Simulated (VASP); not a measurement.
Computed with PBE GGA, VASP's PBE PAW potentials (set 64) (plane waves; VASP).

A VASP calculation is set up with these files.

POSCAR:
```
PtTe2
1
    2.0420442728    -3.5369240395     0.0000000000
    2.0420442728     3.5369240395     0.0000000000
    0.0000000000     0.0000000000     5.3828961493
Te Pt
2 1
Direct
  0.3333330000   0.6666670000   0.2532536972
  0.6666670000   0.3333330000   0.7467463028
  1.0000000000   0.0000000000   0.0000000000
```

### KPOINTS
```
Automatic mesh
0
Gamma
8 8 6
0 0 0
```

**INCAR**
```
GGA=PE   # PBE
ISIF=3
PREC=Accurate
NSW=40   # most ionic steps
SIGMA=0.1   # width (eV)
LMAXMIX=6
ENCUT=480   # plane-wave cut-off (eV)
LCHARG=.FALSE.
LASPH=.TRUE.
SYSTEM=PtTe2
NELM=100   # most electronic steps
LREAL=.FALSE.   # projection in real space or not
EDIFF=1E-7   # SCF stop (eV)
ISMEAR=1
PSTRESS=150   # kbar
ALGO=Normal   # blocked Davidson
IBRION=2   # conjugate gradients
LWAVE=.FALSE.
EDIFFG=-0.01
```

POTCAR, in this order: Te Pt (PBE.64 set). Program: vasp_std.

Output

**OUTCAR**
```
 ion  position               nearest neighbor table
   1  0.333  0.667  0.253-   3 2.72   3 2.72   3 2.72   2 3.55   2 3.55   2 3.55   2 3.60   2 3.60
                             2 3.60
   2  0.667  0.333  0.747-   3 2.72   3 2.72   3 2.72   1 3.55   1 3.55   1 3.55   1 3.60   1 3.60
                             1 3.60
   3  0.000  0.000  0.000-   1 2.72   2 2.72   2 2.72   1 2.72   2 2.72   1 2.72
  LATTYP: Found a hexagonal cell.
 ALAT       =     4.0840882059
 C/A-ratio  =     1.3180166240
 Subroutine PRICEL returns:
 Original cell was already a primitive cell.
 Subroutine GETGRP returns: Found 12 space group operations
The static configuration has the point symmetry D_3d.
The dynamic configuration has the point symmetry D_3d.
 Subroutine INISYM returns: Found 12 space group operations
 Subroutine IBZKPT returns following result:
 Found     50 irreducible k-points:

 Following reciprocal coordinates:
            Coordinates               Weight
  0.000000  0.000000  0.000000      1.000000
  0.125000  0.000000  0.000000      6.000000
  0.250000  0.000000  0.000000      6.000000
  0.375000  0.000000  0.000000      6.000000
  0.500000  0.000000  0.000000      3.000000
  0.125000  0.125000  0.000000      6.000000
  0.250000  0.125000  0.000000     12.000000
  0.375000  0.125000  0.000000     12.000000
  0.250000  0.250000  0.000000      6.000000
  0.375000  0.250000  0.000000      6.000000
  0.000000  0.000000  0.166667      2.000000
  0.125000  0.000000  0.166667      6.000000
  0.000000  0.125000  0.166667      6.000000
  0.250000  0.000000  0.166667      6.000000
  0.000000  0.250000  0.166667      6.000000
  0.375000  0.000000  0.166667      6.000000
  0.000000  0.375000  0.166667      6.000000
  0.500000  0.000000  0.166667      6.000000
  0.125000  0.125000  0.166667     12.000000
  0.250000  0.125000  0.166667     12.000000
...
```

**OSZICAR**
```
...
       N       E                     dE             d eps       ncg     rms          rms(c)
DAV:   1    -0.135495796078E+02   -0.35651E+00   -0.36758E+01  1556   0.443E+01    0.633E+00
DAV:   2    -0.130350315711E+02    0.51455E+00   -0.42913E+00  1598   0.192E+01    0.316E+00
DAV:   3    -0.129348931132E+02    0.10014E+00   -0.29172E-01  1731   0.574E+00    0.982E-01
DAV:   4    -0.129133030814E+02    0.21590E-01   -0.11568E-01  1696   0.197E+00    0.101E+00
DAV:   5    -0.129122921365E+02    0.10109E-02   -0.69051E-03  1815   0.713E-01    0.107E+00
DAV:   6    -0.129125752949E+02   -0.28316E-03   -0.43230E-04  1697   0.160E-01    0.571E-01
DAV:   7    -0.129124574185E+02    0.11788E-03   -0.62148E-04  1633   0.219E-01    0.904E-02
DAV:   8    -0.129124543607E+02    0.30579E-05   -0.73343E-05  1836   0.562E-02    0.451E-02
DAV:   9    -0.129124550398E+02   -0.67915E-06   -0.30642E-06  1773   0.155E-02    0.173E-02
DAV:  10    -0.129124553775E+02   -0.33772E-06   -0.11657E-07  1100   0.300E-03    0.809E-03
DAV:  11    -0.129124555694E+02   -0.19186E-06   -0.11182E-07   813   0.258E-03    0.999E-04
DAV:  12    -0.129124555550E+02    0.14436E-07   -0.12177E-08   757   0.821E-04
   7 F= -.70045407E+01 E0= -.70048255E+01  d E =-.254666E+00
       N       E                     dE             d eps       ncg     rms          rms(c)
DAV:   1    -0.131440993487E+02   -0.23164E+00   -0.48883E+00  1556   0.166E+01    0.232E+00
DAV:   2    -0.130807658685E+02    0.63333E-01   -0.51328E-01  1605   0.722E+00    0.133E+00
DAV:   3    -0.130679666495E+02    0.12799E-01   -0.37879E-02  1745   0.196E+00    0.456E-01
DAV:   4    -0.130644168374E+02    0.35498E-02   -0.12251E-02  1612   0.657E-01    0.298E-01
DAV:   5    -0.130641075612E+02    0.30928E-03   -0.18922E-03  1822   0.342E-01    0.380E-01
DAV:   6    -0.130641506798E+02   -0.43119E-04   -0.11465E-04  1647   0.988E-02    0.209E-01
DAV:   7    -0.130641274979E+02    0.23182E-04   -0.59263E-05  1605   0.662E-02    0.468E-02
DAV:   8    -0.130641257925E+02    0.17054E-05   -0.12963E-05  1815   0.227E-02    0.166E-02
DAV:   9    -0.130641257631E+02    0.29372E-07   -0.77611E-07  1759   0.768E-03
   8 F= -.70247696E+01 E0= -.70246179E+01  d E =-.274895E+00
       N       E                     dE             d eps       ncg     rms          rms(c)
DAV:   1    -0.130423184650E+02    0.21807E-01   -0.21342E-01  1549   0.344E+00    0.489E-01
DAV:   2    -0.130393495422E+02    0.29689E-02   -0.23331E-02  1584   0.150E+00    0.258E-01
DAV:   3    -0.130388126045E+02    0.53694E-03   -0.15502E-03  1766   0.404E-01    0.831E-02
DAV:   4    -0.130386683706E+02    0.14423E-03   -0.61934E-04  1598   0.146E-01    0.644E-02
DAV:   5    -0.130386622511E+02    0.61195E-05   -0.56160E-05  1865   0.629E-02    0.791E-02
DAV:   6    -0.130386631409E+02   -0.88987E-06   -0.25619E-06  1640   0.139E-02    0.532E-02
DAV:   7    -0.130386615629E+02    0.15780E-05   -0.34474E-06  1626   0.150E-02    0.786E-03
DAV:   8    -0.130386614324E+02    0.13055E-06   -0.41068E-07  1682   0.412E-03    0.323E-03
DAV:   9    -0.130386614273E+02    0.50595E-08   -0.17781E-08   778   0.123E-03
   9 F= -.70264394E+01 E0= -.70264512E+01  d E =-.276565E+00
       N       E                     dE             d eps       ncg     rms          rms(c)
DAV:   1    -0.137205517083E+02   -0.68189E+00   -0.85086E+00  1647   0.252E+01    0.440E+00
DAV:   2    -0.133939884881E+02    0.32656E+00   -0.21395E+00  1549   0.151E+01    0.278E+00
DAV:   3    -0.133253632811E+02    0.68625E-01   -0.22709E-01  1577   0.470E+00    0.148E+00
DAV:   4    -0.133134860136E+02    0.11877E-01   -0.30401E-02  1640   0.989E-01    0.691E-01
DAV:   5    -0.133100657167E+02    0.34203E-02   -0.11871E-02  1696   0.754E-01    0.589E-01
DAV:   6    -0.133102266550E+02   -0.16094E-03   -0.18526E-03  1598   0.394E-01    0.282E-01
DAV:   7    -0.133101196692E+02    0.10699E-03   -0.26108E-04  1605   0.159E-01    0.156E-01
DAV:   8    -0.133101013114E+02    0.18358E-04   -0.76629E-05  1584   0.594E-02    0.538E-02
DAV:   9    -0.133101015209E+02   -0.20952E-06   -0.28795E-06  1857   0.115E-02    0.245E-02
DAV:  10    -0.133101008086E+02    0.71226E-06   -0.17302E-06  1563   0.118E-02    0.353E-02
DAV:  11    -0.133101012077E+02   -0.39908E-06   -0.50927E-07  1682   0.496E-03    0.886E-03
DAV:  12    -0.133101012916E+02   -0.83929E-07   -0.65336E-08   757   0.212E-03
  10 F= -.69750517E+01 E0= -.69751767E+01  d E =0.513878E-01
       N       E                     dE             d eps       ncg     rms          rms(c)
DAV:   1    -0.133468535148E+02   -0.36752E-01   -0.44155E+00  1619   0.183E+01    0.328E+00
DAV:   2    -0.131798853476E+02    0.16697E+00   -0.11681E+00  1570   0.103E+01    0.173E+00
DAV:   3    -0.131450464864E+02    0.34839E-01   -0.11085E-01  1556   0.346E+00    0.715E-01
DAV:   4    -0.131388744737E+02    0.61720E-02   -0.18581E-02  1675   0.758E-01    0.251E-01
DAV:   5    -0.131374755044E+02    0.13990E-02   -0.42410E-03  1682   0.511E-01    0.328E-01
DAV:   6    -0.131375530163E+02   -0.77512E-04   -0.56540E-04  1627   0.180E-01    0.161E-01
DAV:   7    -0.131375132813E+02    0.39735E-04   -0.13794E-04  1570   0.113E-01    0.908E-02
DAV:   8    -0.131375146281E+02   -0.13468E-05   -0.14118E-05  1815   0.261E-02    0.891E-03
DAV:   9    -0.131375142780E+02    0.35004E-06   -0.77965E-07  1766   0.848E-03    0.208E-03
DAV:  10    -0.131375141278E+02    0.15026E-06   -0.86503E-08   799   0.210E-03    0.149E-03
DAV:  11    -0.131375141321E+02   -0.42912E-08   -0.11850E-08   771   0.922E-04
  11 F= -.70359577E+01 E0= -.70359956E+01  d E =-.951824E-02
       N       E                     dE             d eps       ncg     rms          rms(c)
DAV:   1    -0.131357335254E+02    0.17806E-02   -0.26829E-04  1654   0.143E-01    0.246E-02
DAV:   2    -0.131357238550E+02    0.96704E-05   -0.67141E-05  1570   0.813E-02    0.140E-02
DAV:   3    -0.131357220939E+02    0.17611E-05   -0.62551E-06  1563   0.255E-02    0.661E-03
DAV:   4    -0.131357220363E+02    0.57630E-07   -0.10638E-06  1675   0.574E-03    0.246E-03
DAV:   5    -0.131357221872E+02   -0.15094E-06   -0.27153E-07   882   0.411E-03    0.244E-03
DAV:   6    -0.131357222882E+02   -0.10093E-06   -0.47419E-08   750   0.171E-03    0.132E-03
DAV:   7    -0.131357222594E+02    0.28795E-07   -0.92982E-09   750   0.896E-04
  12 F= -.70359603E+01 E0= -.70359977E+01  d E =-.952084E-02
       N       E                     dE             d eps       ncg     rms          rms(c)
DAV:   1    -0.131334775560E+02    0.22447E-02   -0.11367E-01  1549   0.245E+00    0.273E-01
DAV:   2    -0.131320874695E+02    0.13901E-02   -0.53106E-03  1703   0.643E-01    0.153E-01
DAV:   3    -0.131318284101E+02    0.25906E-03   -0.60147E-04  1710   0.226E-01    0.655E-02
DAV:   4    -0.131317410017E+02    0.87408E-04   -0.25427E-04  1787   0.116E-01    0.417E-02
DAV:   5    -0.131317412602E+02   -0.25854E-06   -0.19899E-05  1647   0.342E-02    0.240E-02
DAV:   6    -0.131317409148E+02    0.34536E-06   -0.30521E-06  1661   0.162E-02    0.893E-03
DAV:   7    -0.131317409199E+02   -0.51036E-08   -0.60861E-07  1696   0.611E-03
  13 F= -.70373272E+01 E0= -.70374096E+01  d E =-.136692E-02
       N       E                     dE             d eps       ncg     rms          rms(c)
DAV:   1    -0.131285037577E+02    0.32372E-02   -0.11312E-01  1542   0.244E+00    0.271E-01
DAV:   2    -0.131271108217E+02    0.13929E-02   -0.53133E-03  1717   0.643E-01    0.153E-01
DAV:   3    -0.131268528098E+02    0.25801E-03   -0.59483E-04  1703   0.224E-01    0.655E-02
DAV:   4    -0.131267655537E+02    0.87256E-04   -0.25440E-04  1794   0.116E-01    0.420E-02
DAV:   5    -0.131267658681E+02   -0.31443E-06   -0.19771E-05  1626   0.340E-02    0.245E-02
DAV:   6    -0.131267655391E+02    0.32906E-06   -0.30225E-06  1661   0.160E-02    0.920E-03
DAV:   7    -0.131267655406E+02   -0.15007E-08   -0.61353E-07  1682   0.613E-03
  14 F= -.70378192E+01 E0= -.70379425E+01  d E =-.185891E-02
```

OUTCAR:
```
------------------------ aborting loop because EDIFF is reached ----------------------------------------
  FORCE on cell =-STRESS in cart. coord.  units (eV):
  Direction    XX          YY          ZZ          XY          YZ          ZX
  --------------------------------------------------------------------------------------
  Total        6.0969185      6.0969156      6.0786913     -0.0000000      0.0000000      0.0000000
  in kB      150.1963923    150.1963208    149.7473690     -0.0000000      0.0000000      0.0000000
  external PRESSURE =       0.0466941 kB  Pullay stress =     150.0000000 kB
  volume of cell :       65.04
      direct lattice vectors                 reciprocal lattice vectors
     1.984203231 -3.436739989  0.000000000     0.251990316 -0.145486712  0.000000000
     1.984203231  3.436739989 -0.000000000     0.251990316  0.145486712  0.000000000
    -0.000000000  0.000000000  4.768685118     0.000000000  0.000000000  0.209701411
  FREE ENERGIE OF THE ION-ELECTRON SYSTEM (eV)
  ---------------------------------------------------
  free  energy   TOTEN  =       -13.1267655406 eV

  energy  without entropy=      -13.1271355478  energy(sigma->0) =      -13.12688888
  enthalpy is  TOTEN    =        -7.0378191905 eV   P V=        6.0889463501

 reached required accuracy - stopping structural energy minimisation
```
(Selected blocks of OUTCAR.)

### CONTCAR
```
PtTe2
   1.00000000000000
     1.9842032307194870   -3.4367399893008566    0.0000000000000000
     1.9842032307194870    3.4367399893008566   -0.0000000000000000
    -0.0000000000000000    0.0000000000000000    4.7686851184127201
  Te              Pt
     2     1
Direct
     0.3333330000000032    0.6666669999999968    0.2800328103171539
     0.6666669999999968    0.3333330000000032    0.7199671896828463
     1.0000000000000000    0.0000000000000000    0.0000000000000000
```

File OUTCAR:
```
 val. band max:       10.4177288697   @ k =   0.3750   0.0000   0.5000

 cond. band min:      10.4427415984   @ k =   0.0000   0.3750   0.1667


 Fermi energy:        10.4294914500

 k-point     1 :       0.0000    0.0000    0.0000
  band No.  band energies     occupation
      1      -4.5062      2.00000
      2       0.2025      2.00000
      3       3.1046      2.00000
      4       4.3224      2.00000
      5       4.3224      2.00000
      6       6.4711      2.00000
      7       6.4711      2.00000
      8       7.6431      2.00000
      9       9.9662      2.00000
     10       9.9662      2.00000
     11      10.9248     -0.00000
     12      10.9248     -0.00000
     13      11.9779     -0.00000
     14      13.1891      0.00000
     15      15.2230      0.00000

 k-point     2 :       0.1250    0.0000    0.0000
  band No.  band energies     occupation
      1      -4.3216      2.00000
      2       0.0077      2.00000
      3       3.3177      2.00000
      4       4.4212      2.00000
      5       4.5541      2.00000
      6       6.3154      2.00000
      7       6.3891      2.00000
      8       7.3689      2.00000
      9       8.7247      2.00000
     10       9.1753      2.00000
     11      10.3058      2.07087
     12      11.7437     -0.00000
     13      13.0344      0.00000
     14      13.6033      0.00000
     15      15.5327      0.00000

 k-point     3 :       0.2500    0.0000    0.0000
  band No.  band energies     occupation
      1      -3.7902      2.00000
      2      -0.4668      2.00000
      3       3.9178      2.00000
      4       4.6910      2.00000
      5       4.8064      2.00000
      6       5.7142      2.00000
      7       6.2204      2.00000
      8       6.7729      2.00000
      9       7.9479      2.00000
     10       8.1589      2.00000
     11       9.2361      2.00000
     12      12.4236     -0.00000
     13      12.7749      0.00000
     14      14.4967      0.00000
     15      15.8089      0.00000
...
```

Energy and stress use the plane-wave basis of the starting cell. Unless said otherwise, spin-orbit coupling is left out, though it shifts the bands of the heavy elements here.

The compound is PtTe2 in the 1T layered structure. This run relaxes it under an external pressure of 15 GPa. Symmetry was kept, so distortions that lower it aren't found.
